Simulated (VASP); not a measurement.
A run of VASP 6.6.1:

INCAR

```
PREC = Accurate
ENCUT = 520
EDIFF = 1E-6
ISMEAR = 0
SIGMA = 0.05
LREAL = False
LASPH = True
NELM = 150
ALGO = Normal
ISIF = 2
LWAVE = False
LCHARG = False
ISPIN = 2
MAGMOM = 7 0
LORBIT = 11
LMAXMIX = 6
LDAU = True
LDAUTYPE = 2
LDAUL = 3 -1
LDAUU = 8 0
LDAUJ = 0 0
LDAUPRINT = 1
GGA = PE
NBANDS = 23
```

The input KPOINTS:

```
Automatic mesh
0
Gamma
  6 6 6
```

File POSCAR:

```
GdSe
1.0
    0.0000000000      2.8855003600      2.8855003600
    2.8855003600      0.0000000000      2.8855003600
    2.8855003600      2.8855003600      0.0000000000
Gd Se
1 1
Direct
    0.5000000000      0.5000000000      0.5000000000
    0.0000000000      0.0000000000      0.0000000000
```

Potentials or basis: VASP PAW PBE potentials, release 64 (Gd, Se).

Run with:

```sh
$ cat potpaw_PBE.64/Gd/POTCAR potpaw_PBE.64/Se/POTCAR > POTCAR
$ mpirun -np 1 vasp_std > vasp.out
```

Hardware: 1 thread of Intel(R) Xeon(R) 6975P-C (Granite Rapids), on a shared host.

Task: How long does it take, and how much memory?

Result: Run time: 36 s on 1 thread of Intel(R) Xeon(R) 6975P-C (Granite Rapids) (shared host), peak memory 0.21 GiB. Counts: scf iterations 20, k points 16.
